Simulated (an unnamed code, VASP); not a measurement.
# SiTe2 in two plane-wave programs

One calculation is typed for both programs; each brings its own data sets. How far apart do they land? The cell is taken from a series of runs on this material, whose earlier steps may have relaxed, scaled, displaced or heated it; both programs get it as it stands.

Main program and level: unnamed code; plane waves, with VASP 6.6.1 beside it; PBE.

## 1. Starting point

The cell holds 3 atoms: 1 Si and 2 Te. Cell: a = 3.757 Å, b = 3.624 Å, c = 31.000 Å, α = 90.0°, β = 90.0°, γ = 121.2°. Vacuum lies along c.

Structure file:

```cif
data_structure
_symmetry_space_group_name_H-M 'P 1'
_symmetry_Int_Tables_number 1
_cell_length_a 3.7569
_cell_length_b 3.6236
_cell_length_c 31.0000
_cell_angle_alpha 90.000
_cell_angle_beta 90.000
_cell_angle_gamma 121.225
_cell_volume 360.89
loop_
_atom_site_label
_atom_site_type_symbol
_atom_site_fract_x
_atom_site_fract_y
_atom_site_fract_z
_atom_site_occupancy
Si1 Si 0.32971 0.65942 0.32258 1
Te2 Te 0.66848 0.33696 0.38313 1
Te3 Te 0.66848 0.33696 0.26203 1
```

## 2. VASP: zone-centre phonons, PBE

Second derivatives magnify differences that forces hide, and they need a tight electronic threshold.

Lines of VASP's logs that name or quote its potential files are left out.

INCAR reads:

```
SYSTEM = SiTe2
PREC = Accurate
ENCUT = 500
EDIFF = 1E-08
NELM = 120
ISMEAR = 1
SIGMA = 0.2
LREAL = .FALSE.
ALGO = Normal
GGA = PE
NBANDS = 14
LORBIT = 11
LWAVE = .FALSE.
LCHARG = .FALSE.
ISIF = 2
IBRION = 8
LASPH = .TRUE.
GGA_COMPAT = .FALSE.
NELMDL = -8
KPAR = 2
```

POSCAR reads:

```
SiTe2
1.0
    3.7569433020      0.0000000000      0.0000000000
   -1.8784716510      3.0986746096      0.0000000000
    0.0000000000      0.0000000000     31.0000000000
Si Te
1 2
Direct
    0.3297104574      0.6594209148      0.3225806452
    0.6684781046      0.3369562093      0.3831298234
    0.6684781046      0.3369562093      0.2620314670
```

KPOINTS reads:

```
Automatic mesh
0
Gamma
15 15 1
0 0 0
```

The projector-augmented-wave data sets are Si and Te (PBE family, release 64).

Command:

```sh
$ mpirun -np 2 vasp_std
```

Numbers of over 12 decimals in the logs are rounded to 6 here.

Log:

```text
[banner, memory and clock lines left out]
running    2 mpi-ranks, on    1 nodes
 distrk:  each k-point on    1 cores,    2 groups
 distr:  one band on    1 cores,    1 groups

 POSCAR found type information on POSCAR SiTe
 POSCAR found :  2 types and       3 ions
 LDA part: xc-table for (Slater+PW92), standard interpolation
 POSCAR, INCAR and KPOINTS ok, starting setup
 FFT: planning ... GRIDC
 FFT: planning ... GRID_SOFT
 FFT: planning ... GRID
 WAVECAR not read
 entering main loop
       N       E                     dE             d eps       ncg     rms          rms(c)
DAV:   1     0.100381165081E+03    0.10038E+03   -0.42404E+03  1792   0.732E+02
DAV:   2    -0.123260603869E+01   -0.10161E+03   -0.94372E+02  3002   0.122E+02
DAV:   3    -0.105948667902E+02   -0.93623E+01   -0.92388E+01  2416   0.461E+01
DAV:   4    -0.108503935893E+02   -0.25553E+00   -0.25509E+00  2376   0.956E+00
DAV:   5    -0.108599584118E+02   -0.95648E-02   -0.95646E-02  2918   0.197E+00
DAV:   6    -0.108600687876E+02   -0.11038E-03   -0.11038E-03  2508   0.174E-01
DAV:   7    -0.108600731107E+02   -0.43231E-05   -0.43229E-05  2930   0.328E-02
DAV:   8    -0.108600731857E+02   -0.75016E-07   -0.74884E-07  2514   0.339E-03    0.795E+00
DAV:   9    -0.107970159165E+02    0.63057E-01   -0.73008E-02  2254   0.194E+00    0.442E+00
DAV:  10    -0.107863043457E+02    0.10712E-01   -0.46049E-02  2416   0.124E+00    0.533E-01
DAV:  11    -0.107861736555E+02    0.13069E-03   -0.43230E-03  2394   0.413E-01    0.301E-01
DAV:  12    -0.107860384768E+02    0.13518E-03   -0.47406E-04  2722   0.132E-01    0.133E-01
DAV:  13    -0.107859206242E+02    0.11785E-03   -0.20137E-04  2440   0.771E-02    0.361E-02
DAV:  14    -0.107859396554E+02   -0.19031E-04   -0.20097E-05  2182   0.264E-02    0.163E-02
[...]
DAV:  21    -0.107861846637E+02   -0.48985E-05   -0.88214E-08  2230   0.817E-04    0.252E-04
DAV:  22    -0.107861861265E+02   -0.14628E-05   -0.17071E-08  2228   0.354E-04    0.994E-05
DAV:  23    -0.107861873907E+02   -0.12643E-05   -0.19870E-08  2142   0.368E-04    0.120E-04
DAV:  24    -0.107861879179E+02   -0.52713E-06   -0.38559E-09  1916   0.180E-04    0.316E-05
DAV:  25    -0.107861880892E+02   -0.17131E-06   -0.10343E-10  1710   0.778E-05    0.524E-05
DAV:  26    -0.107861881923E+02   -0.10313E-06    0.12343E-10  1444   0.624E-05    0.217E-05
DAV:  27    -0.107861882039E+02   -0.11614E-07    0.59071E-10  1676   0.229E-05    0.103E-05
DAV:  28    -0.107861882117E+02   -0.77894E-08    0.62406E-10  1438   0.156E-05
   1 F= -.10786188E+02 E0= -.10788131E+02  d E =0.582943E-02
 Linear response reoptimize wavefunctions to high precision
DAV:   1    -0.107861882135E+02   -0.17754E-08    0.64439E-10  1592   0.857E-06
DAV:   2    -0.107861882134E+02    0.36380E-10    0.64864E-10  1616   0.364E-06
 Linear response DOF=           6
 Linear response progress:
  Degree of freedom:   1/  6
       N       E                     dE             d eps       ncg     rms          rms(c)
RMM:   1    -0.168090869383E-01   -0.16809E-01    0.61544E-03  7404   0.740E-01
RMM:   2    -0.150831803080E-01    0.17259E-02   -0.10948E-03  5041   0.182E-01    0.649E-02
RMM:   3    -0.150625292479E-01    0.20651E-04   -0.44569E-05  5041   0.421E-02    0.374E-02
RMM:   4    -0.150535887036E-01    0.89405E-05   -0.12370E-05  5078   0.232E-02    0.425E-03
RMM:   5    -0.150487261207E-01    0.48626E-05   -0.64097E-07  5396   0.582E-03    0.170E-03
RMM:   6    -0.150448856344E-01    0.38405E-05   -0.50358E-08  5450   0.148E-03    0.432E-04
RMM:   7    -0.150452529182E-01   -0.36728E-06   -0.10081E-08  5466   0.520E-04    0.125E-04
RMM:   8    -0.150456830439E-01   -0.43013E-06   -0.10212E-08  5586   0.168E-04    0.263E-05
RMM:   9    -0.150455727620E-01    0.11028E-06   -0.77211E-09  5649   0.597E-05    0.110E-05
RMM:  10    -0.150455337870E-01    0.38975E-07   -0.30413E-08  5772   0.182E-05    0.332E-06
RMM:  11    -0.150455368042E-01   -0.30171E-08   -0.25807E-09  5461   0.894E-06    0.877E-07
 first order change of Fermi-energy   0.68514E-04
 force on displaced ion       1 direction 1 :  -2.221   0.004   0.000
 Linear response progress:
  Degree of freedom:   2/  6
       N       E                     dE             d eps       ncg     rms          rms(c)
RMM:   1    -0.164118879212E-01   -0.16412E-01    0.33459E-03  4160   0.724E-01
RMM:   2    -0.146643569564E-01    0.17475E-02   -0.10707E-03  2832   0.179E-01    0.628E-02
RMM:   3    -0.146445290631E-01    0.19828E-04   -0.46581E-05  2851   0.421E-02    0.359E-02
RMM:   4    -0.146387919074E-01    0.57372E-05   -0.14554E-05  2945   0.240E-02    0.436E-03
RMM:   5    -0.146315427461E-01    0.72492E-05   -0.88634E-07  3100   0.621E-03    0.174E-03
RMM:   6    -0.146272228391E-01    0.43199E-05   -0.72996E-08  3087   0.151E-03    0.520E-04
RMM:   7    -0.146273447021E-01   -0.12186E-06   -0.81895E-09  3107   0.547E-04    0.136E-04
RMM:   8    -0.146278763299E-01   -0.53163E-06   -0.20425E-09  3138   0.185E-04    0.376E-05
RMM:   9    -0.146277667608E-01    0.10957E-06    0.12710E-09  3199   0.740E-05    0.171E-05
RMM:  10    -0.146277086240E-01    0.58137E-07    0.12187E-09  3249   0.316E-05    0.829E-06
RMM:  11    -0.146277333344E-01   -0.24710E-07   -0.20870E-09  3202   0.384E-05    0.376E-06
RMM:  12    -0.146277319457E-01    0.13888E-08   -0.27967E-09  3381   0.180E-05    0.229E-06
 first order change of Fermi-energy   0.55274E-01
 force on displaced ion       1 direction 2 :   0.000  -2.257   0.000
 Linear response progress:
  Degree of freedom:   3/  6
       N       E                     dE             d eps       ncg     rms          rms(c)
RMM:   1    -0.338002391552E-01   -0.33800E-01    0.44268E-02  4536   0.918E-01
RMM:   2    -0.313722730142E-01    0.24280E-02   -0.21691E-03  2916   0.273E-01    0.153E-01
RMM:   3    -0.313932894346E-01   -0.21016E-04   -0.16826E-04  2908   0.735E-02    0.744E-02
RMM:   4    -0.314583092732E-01   -0.65020E-04   -0.46223E-05  3194   0.303E-02    0.327E-02
RMM:   5    -0.314200506572E-01    0.38259E-04   -0.28001E-05  3085   0.188E-02    0.103E-02
RMM:   6    -0.314303388446E-01   -0.10288E-04   -0.21312E-06  3097   0.858E-03    0.458E-03
RMM:   7    -0.314279370322E-01    0.24018E-05   -0.69897E-08  3155   0.222E-03    0.592E-04
RMM:   8    -0.314295245801E-01   -0.15875E-05   -0.88930E-08  3198   0.963E-04    0.289E-04
RMM:   9    -0.314299240509E-01   -0.39947E-06   -0.30320E-08  3252   0.508E-04    0.166E-04
RMM:  10    -0.314294103156E-01    0.51374E-06   -0.33113E-08  3173   0.371E-04    0.868E-05
RMM:  11    -0.314293648712E-01    0.45444E-07   -0.17075E-08  3218   0.402E-04    0.575E-05
RMM:  12    -0.314293882912E-01   -0.23420E-07    0.29444E-08  3452   0.313E-04    0.335E-05
RMM:  13    -0.314293416485E-01    0.46643E-07    0.58077E-08  3414   0.669E-05    0.231E-05
RMM:  14    -0.314293346954E-01    0.69531E-08    0.87146E-09  3449   0.150E-04    0.136E-05
 first order change of Fermi-energy  -0.18073E-04
 force on displaced ion       1 direction 3 :  -0.000   0.001  -1.268
 Linear response progress:
  Degree of freedom:   4/  6
       N       E                     dE             d eps       ncg     rms          rms(c)
RMM:   1    -0.393796488744E-01   -0.39380E-01    0.32185E-02  7445   0.991E-01
RMM:   2    -0.390455743401E-01    0.33407E-03   -0.17707E-03  5094   0.262E-01    0.480E-02
RMM:   3    -0.390745618294E-01   -0.28987E-04   -0.10532E-04  5102   0.609E-02    0.361E-02
RMM:   4    -0.390825879200E-01   -0.80261E-05   -0.10766E-05  5384   0.202E-02    0.199E-02
RMM:   5    -0.390980055391E-01   -0.15418E-04   -0.35523E-06  5204   0.117E-02    0.245E-03
RMM:   6    -0.390947874787E-01    0.32181E-05   -0.17061E-07  5611   0.302E-03    0.997E-04
RMM:   7    -0.390932396505E-01    0.15478E-05   -0.18731E-08  5526   0.853E-04    0.565E-04
RMM:   8    -0.390922765636E-01    0.96309E-06   -0.17050E-09  5517   0.406E-04    0.175E-04
RMM:   9    -0.390926016297E-01   -0.32507E-06   -0.10878E-08  5725   0.147E-04    0.485E-05
RMM:  10    -0.390927624681E-01   -0.16084E-06   -0.45390E-09  5769   0.513E-05    0.140E-05
RMM:  11    -0.390927898760E-01   -0.27408E-07   -0.10021E-08  5642   0.231E-05    0.348E-06
RMM:  12    -0.390927911279E-01   -0.12520E-08   -0.32436E-09  5997   0.719E-06    0.110E-06
 first order change of Fermi-energy   0.34246E-04
 force on displaced ion       2 direction 1 :  -0.956   0.001   0.003
 Linear response progress:
  Degree of freedom:   5/  6
       N       E                     dE             d eps       ncg     rms          rms(c)
RMM:   1    -0.381124789547E-01   -0.38112E-01    0.29049E-02  4237   0.969E-01
RMM:   2    -0.377809138360E-01    0.33157E-03   -0.16841E-03  2881   0.256E-01    0.460E-02
RMM:   3    -0.377994699553E-01   -0.18556E-04   -0.93150E-05  2904   0.592E-02    0.344E-02
RMM:   4    -0.377998994869E-01   -0.42953E-06   -0.65385E-06  3062   0.195E-02    0.199E-02
RMM:   5    -0.378080633995E-01   -0.81639E-05   -0.88636E-06  3146   0.125E-02    0.769E-03
RMM:   6    -0.378016284784E-01    0.64349E-05    0.17723E-06  3132   0.517E-03    0.171E-03
RMM:   7    -0.377971387668E-01    0.44897E-05    0.30511E-07  3131   0.165E-03    0.577E-04
RMM:   8    -0.377951602638E-01    0.19785E-05    0.96331E-08  3199   0.516E-04    0.192E-04
RMM:   9    -0.377952575118E-01   -0.97248E-07    0.16904E-08  3230   0.161E-04    0.920E-05
RMM:  10    -0.377954611052E-01   -0.20359E-06   -0.13878E-08  3170   0.767E-05    0.188E-05
RMM:  11    -0.377954923891E-01   -0.31284E-07   -0.30328E-09  3266   0.359E-05    0.808E-06
RMM:  12    -0.377954791689E-01    0.13220E-07    0.91332E-09  3303   0.212E-05    0.535E-06
RMM:  13    -0.377954875458E-01   -0.83769E-08   -0.13070E-08  3289   0.319E-05    0.233E-06
 first order change of Fermi-energy  -0.27930E-01
 force on displaced ion       2 direction 2 :  -0.000  -1.008  -0.036
 Linear response progress:
  Degree of freedom:   6/  6
       N       E                     dE             d eps       ncg     rms          rms(c)
RMM:   1    -0.820085711620E-01   -0.82009E-01    0.55873E-02  4140   0.107E+00
RMM:   2    -0.812318758645E-01    0.77670E-03   -0.26369E-03  2907   0.307E-01    0.849E-02
RMM:   3    -0.812106635141E-01    0.21212E-04   -0.19167E-04  2958   0.810E-02    0.632E-02
RMM:   4    -0.811892995956E-01    0.21364E-04   -0.44354E-05  3064   0.346E-02    0.239E-02
RMM:   5    -0.811892403985E-01    0.59197E-07   -0.11875E-05  3150   0.157E-02    0.120E-02
RMM:   6    -0.811860854019E-01    0.31550E-05   -0.35206E-06  3103   0.713E-03    0.865E-03
RMM:   7    -0.811896016467E-01   -0.35162E-05   -0.40862E-07  3161   0.342E-03    0.142E-03
RMM:   8    -0.811891200568E-01    0.48159E-06   -0.33260E-08  3148   0.983E-04    0.672E-04
RMM:   9    -0.811901257784E-01   -0.10057E-05   -0.43452E-08  3273   0.728E-04    0.318E-04
RMM:  10    -0.811907259120E-01   -0.60013E-06   -0.66257E-09  3318   0.248E-04    0.202E-04
RMM:  11    -0.811926568890E-01   -0.19310E-05   -0.67662E-08  3232   0.673E-04    0.156E-04
RMM:  12    -0.811926463841E-01    0.10505E-07    0.17288E-09  3366   0.128E-04    0.122E-04
RMM:  13    -0.811929998302E-01   -0.35345E-06   -0.12836E-08  3368   0.233E-04    0.482E-05
RMM:  14    -0.811931558397E-01   -0.15601E-06    0.16602E-09  3551   0.146E-04    0.311E-05
RMM:  15    -0.811931459737E-01    0.98661E-08    0.55798E-10  3490   0.135E-04    0.265E-05
 first order change of Fermi-energy   0.21252E+00
 force on displaced ion       2 direction 3 :   0.000  -0.056  -3.338
 Linear response finished
```

Hardware: 2 MPI ranks of Intel Xeon 6975P-C (Granite Rapids), shared host.

Parts of OUTCAR (step 2):

```text
ion  position               nearest neighbor table
   1  0.330  0.659  0.323-   2 2.82   3 2.82   2 2.84   3 2.84   2 2.84   3 2.84
   2  0.668  0.337  0.383-   1 2.82   1 2.84   1 2.84
   3  0.668  0.337  0.262-   1 2.82   1 2.84   1 2.84

  LATTYP: Found a base centered orthorhombic cell.
 ALAT       =     3.7569433020
 B/A-ratio  =     1.6495721977
 C/A-ratio  =     8.2513888308

 Subroutine GETGRP returns: Found  4 space group operations
 (whereof  2 operations were pure point group operations)

The static configuration has the point symmetry C_1h.
 The point group associated with its full space group is C_2v.

 Found     64 irreducible k-points:

   k-points           NKPTS =     64   k-points in BZ     NKDIM =     64   number of bands    NBANDS=     14

   dimension x,y,z NGX =    28 NGY =   28 NGZ =  240
   dimension x,y,z NGXF=    56 NGYF=   56 NGZF=  480

   ENCUT  =  500.0 eV  36.75 Ry    6.06 a.u.   6.85  6.61 56.52*2*pi/ulx,y,z

   NELECT =      16.0000    total number of electrons

 k-points in reciprocal lattice and weights: Automatic mesh
   0.00000000  0.00000000  0.00000000       0.004
   0.06666667  0.00000000  0.00000000       0.018
   0.13333333 -0.00000000  0.00000000       0.018
   0.20000000 -0.00000000  0.00000000       0.018
   0.26666667 -0.00000000  0.00000000       0.018
   0.33333333 -0.00000000  0.00000000       0.018
   0.40000000  0.00000000  0.00000000       0.018
   0.46666667  0.00000000  0.00000000       0.018
   0.00000000  0.06666667  0.00000000       0.009
[...]
0.00000000  0.46666667  0.00000000       0.009
   0.06666667  0.46666667  0.00000000       0.009

 average (electrostatic) potential at core
       1 -92.3448       2 -96.8409       3 -96.8409

  Total       -1.4852866     -0.9970728      0.0169335      0.0000000      0.0000000      0.0000000
  in kB       -6.5939939     -4.4265475      0.0751771      0.0000000      0.0000000      0.0000000
  external PRESSURE =      -3.6484548 kB  Pullay stress =       0.0000000 kB

  energy-cutoff  :      500.00
  volume of cell :      360.89
      direct lattice vectors                 reciprocal lattice vectors
     3.756943302  0.000000000  0.000000000     0.266173833  0.161359311  0.000000000
    -1.878471651  3.098674610  0.000000000     0.000000000  0.322718622  0.000000000
     0.000000000  0.000000000 31.000000000     0.000000000  0.000000000  0.032258065

 POSITION                                       TOTAL-FORCE (eV/Angst)
 -----------------------------------------------------------------------------------
     -0.00000      2.04333     10.00000         0.000000     -0.000336      0.000000
      1.87847      1.04412     11.87702        -0.000000      0.000168      0.005740
      1.87847      1.04412      8.12298        -0.000000      0.000168     -0.005740
 -----------------------------------------------------------------------------------
    total drift:                                0.000000      0.000005     -0.000004

 Eigenvectors and eigenvalues of the dynamical matrix
 ----------------------------------------------------

   1 f  =    4.670487 THz    29.345534 2PiTHz  155.790671 cm-1    19.315573 meV
             X         Y         Z           dx          dy          dz
     -0.000000  2.043331 10.000000     0.000000    0.948237    0.000000
      1.878472  1.044118 11.877025    -0.000000   -0.221965   -0.033987
      1.878472  1.044118  8.122975    -0.000000   -0.221965    0.033987

   2 f  =    4.631401 THz    29.099949 2PiTHz  154.486897 cm-1    19.153925 meV
             X         Y         Z           dx          dy          dz
     -0.000000  2.043331 10.000000     0.949320   -0.000000    0.000000
      1.878472  1.044118 11.877025    -0.222252    0.000000    0.000000
      1.878472  1.044118  8.122975    -0.222252    0.000000   -0.000000

   3 f  =    3.499170 THz    21.985935 2PiTHz  116.719757 cm-1    14.471399 meV
             X         Y         Z           dx          dy          dz
     -0.000000  2.043331 10.000000    -0.000000   -0.000000    0.949137
      1.878472  1.044118 11.877025     0.000000   -0.005084   -0.222585
      1.878472  1.044118  8.122975    -0.000000    0.005084   -0.222585

   4 f  =    3.398357 THz    21.352505 2PiTHz  113.356980 cm-1    14.054468 meV
             X         Y         Z           dx          dy          dz
     -0.000000  2.043331 10.000000     0.000000    0.045544   -0.000000
      1.878472  1.044118 11.877025    -0.000000   -0.010864    0.706289
      1.878472  1.044118  8.122975     0.000000   -0.010864   -0.706289

   5 f  =    1.307086 THz     8.212661 2PiTHz   43.599684 cm-1     5.405669 meV
             X         Y         Z           dx          dy          dz
     -0.000000  2.043331 10.000000    -0.000000    0.000000   -0.006926
      1.878472  1.044118 11.877025     0.000000   -0.707088    0.001383
      1.878472  1.044118  8.122975    -0.000000    0.707088    0.001383

   6 f  =    1.242758 THz     7.808478 2PiTHz   41.453940 cm-1     5.139631 meV
             X         Y         Z           dx          dy          dz
     -0.000000  2.043331 10.000000    -0.000000    0.000000    0.000000
      1.878472  1.044118 11.877025     0.707107    0.000000    0.000000
      1.878472  1.044118  8.122975    -0.707107   -0.000000    0.000000

   7 f/i=    0.000506 THz     0.003181 2PiTHz    0.016886 cm-1     0.002094 meV
             X         Y         Z           dx          dy          dz
     -0.000000  2.043331 10.000000     0.000000    0.000000   -0.314788
      1.878472  1.044118 11.877025     0.000000    0.000229   -0.671159
      1.878472  1.044118  8.122975     0.000000   -0.000229   -0.671159

   8 f/i=    0.002703 THz     0.016986 2PiTHz    0.090175 cm-1     0.011180 meV
             X         Y         Z           dx          dy          dz
     -0.000000  2.043331 10.000000     0.314312    0.000000    0.000000
      1.878472  1.044118 11.877025     0.671270    0.000000    0.000000
      1.878472  1.044118  8.122975     0.671270    0.000000    0.000000

   9 f/i=    0.003048 THz     0.019150 2PiTHz    0.101665 cm-1     0.012605 meV
             X         Y         Z           dx          dy          dz
     -0.000000  2.043331 10.000000     0.000000   -0.314281   -0.000000
      1.878472  1.044118 11.877025     0.000000   -0.671278   -0.000192
      1.878472  1.044118  8.122975     0.000000   -0.671278    0.000192

 ELASTIC MODULI CONTR FROM IONIC RELAXATION (kBar)
 Direction    XX          YY          ZZ          XY          YZ          ZX
 --------------------------------------------------------------------------------
 XX         -19.5291    -21.5050    -59.9777     -0.0000     -0.0000      0.0000
 YY         -21.5050    -30.4041    -71.8769     -0.0000     -0.0000     -0.0000
 ZZ         -59.9777    -71.8769   -189.2602     -0.0000     -0.0000      0.0000
 XY          -0.0000     -0.0000     -0.0000     -9.4303      0.0000      0.0000
 YZ          -0.0000     -0.0000     -0.0000      0.0000     -3.0671     -0.0000
 ZX           0.0000     -0.0000      0.0000      0.0000     -0.0000    -59.6263
 --------------------------------------------------------------------------------
```

[end of part 1 of 2]

[Lines on the potential files, build, host, timing and source positions are cut from VASP's logs without a mark.]

[Logs are printed without paths, hosts, clocks, repeated set-up lines and the standing remarks that a program may print on its own settings, such as how far it seeks lower states.]

[Hosts, paths, dates, database ids (printed as entryN), source tags and the programs' standing remarks are cut or masked in the printed files.]

[VASP runs that did not converge can be left out without a line of their own.]
